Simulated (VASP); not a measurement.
Computed with PBEsol GGA, VASP's PBE PAW potentials (set 64) (plane waves; VASP).

The input files of a VASP run:

File POSCAR:
```
Cs2AgBiBr6
1
    0.0000000000     5.7108340000     5.7108340000
    5.7108340000     0.0000000000     5.7108340000
    5.7108340000     5.7108340000     0.0000000000
Cs Ag Bi Br
2 1 1 6
Direct
  0.7500000000   0.7500000000   0.7500000000
  0.2500000000   0.2500000000   0.2500000000
  0.5000000000   0.5000000000   0.5000000000
  0.0000000000   0.0000000000   0.0000000000
  0.7491900000   0.2508100000   0.2508100000
  0.2508100000   0.7491900000   0.7491900000
  0.2508100000   0.7491900000   0.2508100000
  0.7491900000   0.2508100000   0.7491900000
  0.2508100000   0.2508100000   0.7491900000
  0.7491900000   0.7491900000   0.2508100000
```

File KPOINTS:
```
Automatic mesh
0
Gamma
3 3 3
0 0 0
```

### INCAR
```
# general
SYSTEM  = Cs2AgBiBr6
PREC    = Accurate
ENCUT   = 300
LREAL   = F
LASPH   = T   # aspherical one-centre terms

# electronic loop
EDIFF   = 1E-6
NELM    = 100
ALGO    = Normal
LMAXMIX = 4

# smearing
ISMEAR  = 0   # Gaussian
SIGMA   = 0.02   # width (eV)

# functional
GGA     = PS   # PBEsol

# ions
ISIF    = 2

# output
LWAVE   = F
LCHARG  = F
```

POTCAR, in this order: Cs_sv Ag Bi_d Br (PBE.64 set). Program: vasp_std.

The resulting files:

### OSZICAR
```
       N       E                     dE             d eps       ncg     rms          rms(c)
DAV:   1     0.558225342764E+03    0.55823E+03   -0.27721E+04   424   0.956E+02
DAV:   2     0.214003049898E+02   -0.53683E+03   -0.52603E+03   519   0.253E+02
DAV:   3    -0.315970904980E+02   -0.52997E+02   -0.52769E+02   472   0.983E+01
DAV:   4    -0.330204441726E+02   -0.14234E+01   -0.14199E+01   480   0.197E+01
DAV:   5    -0.330671476717E+02   -0.46703E-01   -0.46685E-01   576   0.304E+00    0.782E+00
DAV:   6    -0.317952047173E+02    0.12719E+01   -0.24447E+00   528   0.962E+00    0.508E+00
DAV:   7    -0.317205273129E+02    0.74677E-01   -0.10906E+00   504   0.393E+00    0.231E+00
DAV:   8    -0.317201021490E+02    0.42516E-03   -0.88891E-02   480   0.147E+00    0.636E-01
DAV:   9    -0.317216194802E+02   -0.15173E-02   -0.83295E-03   488   0.497E-01    0.126E-01
DAV:  10    -0.317221806418E+02   -0.56116E-03   -0.12815E-03   504   0.144E-01    0.882E-02
DAV:  11    -0.317224256064E+02   -0.24496E-03   -0.27380E-04   488   0.700E-02    0.153E-02
DAV:  12    -0.317224519347E+02   -0.26328E-04   -0.30105E-05   472   0.239E-02    0.976E-03
DAV:  13    -0.317224565123E+02   -0.45776E-05   -0.13271E-05   488   0.123E-02    0.484E-03
DAV:  14    -0.317224563344E+02    0.17785E-06   -0.13014E-06   304   0.593E-03
   1 F= -.31722456E+02 E0= -.31722456E+02  d E =-.215332E-13
```

OUTCAR:
```
------------------------ aborting loop because EDIFF is reached ----------------------------------------
  FORCE on cell =-STRESS in cart. coord.  units (eV):
  Direction    XX          YY          ZZ          XY          YZ          ZX
  --------------------------------------------------------------------------------------
  Total       -3.1214008     -3.1214008     -3.1214008      0.0000000     -0.0000000      0.0000000
  in kB      -13.4255325    -13.4255325    -13.4255325      0.0000000     -0.0000000      0.0000000
  external PRESSURE =     -13.4255325 kB  Pullay stress =       0.0000000 kB
  volume of cell :      372.50
      direct lattice vectors                 reciprocal lattice vectors
     0.000000000  5.710834000  5.710834000    -0.087552886  0.087552886  0.087552886
     5.710834000  0.000000000  5.710834000     0.087552886 -0.087552886  0.087552886
     5.710834000  5.710834000  0.000000000     0.087552886  0.087552886 -0.087552886
 POSITION                                       TOTAL-FORCE (eV/Angst)
 -----------------------------------------------------------------------------------
      8.56625      8.56625      8.56625        -0.000000     -0.000000      0.000000
      2.85542      2.85542      2.85542        -0.000000     -0.000000      0.000000
      5.71083      5.71083      5.71083        -0.000000     -0.000000      0.000000
      0.00000      0.00000      0.00000        -0.000000     -0.000000      0.000000
      2.86467      5.71083      5.71083         0.109825     -0.000000      0.000000
      8.55700      5.71083      5.71083        -0.109825     -0.000000      0.000000
      5.71083      2.86467      5.71083        -0.000000      0.109825      0.000000
      5.71083      8.55700      5.71083        -0.000000     -0.109825      0.000000
      5.71083      5.71083      2.86467        -0.000000     -0.000000      0.109825
      5.71083      5.71083      8.55700        -0.000000     -0.000000     -0.109825
 -----------------------------------------------------------------------------------
    total drift:                               -0.000000     -0.000000     -0.000000
  FREE ENERGIE OF THE ION-ELECTRON SYSTEM (eV)
  ---------------------------------------------------
  free  energy   TOTEN  =       -31.7224563344 eV

  energy  without entropy=      -31.7224563344  energy(sigma->0) =      -31.72245633
```
(Selected blocks of OUTCAR.)

OUTCAR:
```
 val. band max:        0.4588582040   @ k =  -0.3333   0.3333   0.0000

 cond. band min:       2.2822156956   @ k =   0.3333   0.0000   0.0000


 Fermi energy:         0.5611789941

 k-point     1 :       0.0000    0.0000    0.0000
  band No.  band energies     occupation
      1     -22.1032      2.00000
      2     -22.1032      2.00000
      3     -22.0722      2.00000
      4     -22.0722      2.00000
      5     -22.0722      2.00000
      6     -19.8193      2.00000
      7     -19.8146      2.00000
      8     -13.7134      2.00000
      9     -13.1325      2.00000
     10     -13.1325      2.00000
     11     -13.1325      2.00000
     12     -12.9496      2.00000
     13     -12.9496      2.00000
     14      -9.5019      2.00000
     15      -6.6770      2.00000
     16      -6.6770      2.00000
     17      -6.6770      2.00000
     18      -6.6230      2.00000
     19      -6.6230      2.00000
     20      -6.6230      2.00000
     21      -3.1851      2.00000
     22      -3.1851      2.00000
     23      -3.1851      2.00000
     24      -2.7275      2.00000
     25      -2.7275      2.00000
     26      -2.2522      2.00000
     27      -2.2522      2.00000
     28      -2.2522      2.00000
     29      -2.0594      2.00000
     30      -1.0967      2.00000
     31      -1.0966      2.00000
     32      -1.0966      2.00000
     33      -0.7862      2.00000
     34      -0.7862      2.00000
     35      -0.7862      2.00000
     36      -0.6193      2.00000
     37      -0.6193      2.00000
     38      -0.6193      2.00000
     39      -0.2175      2.00000
     40      -0.2175      2.00000
     41      -0.2175      2.00000
     42       0.2145      2.00000
     43       0.2145      2.00000
     44       3.0649      0.00000
     45       3.0649      0.00000
     46       3.0649      0.00000
     47       4.3482      0.00000
     48       5.4580      0.00000
     49       5.4580      0.00000
     50       5.6554      0.00000
     51       5.9978      0.00000
...
```

At this cut-off the stress carries a Pulay error, which pulls relaxed volumes low. Unless said otherwise, spin-orbit coupling is left out, though it shifts the bands of the heavy elements here.

The structure comes from a computed database's Cs2AgBiBr6 entry; how it stands against other phases isn't given here. The cell was not relaxed at this level. The band edges printed are those of the 3 × 3 × 3 mesh alone, which misses X and L, where the valence band maximum and conduction band minimum of this compound lie, so the gap between them comes out too wide. The run is one of a series of settings (GGA = PS against the base run), some of them coarse on purpose.
